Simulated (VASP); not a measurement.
```
CELL_PARAMETERS angstrom
      0.00000     2.08613     1.99158
      2.05501     0.00000     1.99158
      2.05501     2.08613     0.00000
ATOMIC_POSITIONS crystal
  Au 0.00000 0.00000 0.00000
```

The base run (VASP): PBE GGA, plane waves, VASP's PBE PAW potentials (set 64). Numerical set-up: 400 eV cut-off, 14×14×14 Γ-centred mesh, first-order Methfessel-Paxton smearing of 0.10 eV, potentials Au.

One setting is varied; ΔE counts from the most expensive setting. The base run took about 60 core-seconds. The timings are rough (shared machines, no repeats); factors under 2 mean little.

The pressure holds a Pulay error that is small from 400 eV up. Below that it is larger and does not fall steadily with the cut-off: the pressure at 250 eV lies closer to the converged one than that at 300 eV.

```csv
setting,cost over the base run,electronic steps,ΔE (meV/atom),pressure (GPa)
ENCUT = 250,within a factor of 2,11,-8.9,7.69
ENCUT = 350,within a factor of 2,11,0.4,7.38
ENCUT = 300,within a factor of 2,11,-5.1,7.30
base run,reference,11,0.1,8.03
ENCUT = 650,within a factor of 2,11,0.0,8.10
ENCUT = 500,within a factor of 2,11,0.0,8.00
ENCUT = 750,about 2 times,11,0.0,8.07
```

Left out are runs that failed, have no time on record or changed the cell.

The compound is Au in the fcc structure. The cell was not relaxed at this level, it is distorted from the ideal structure.
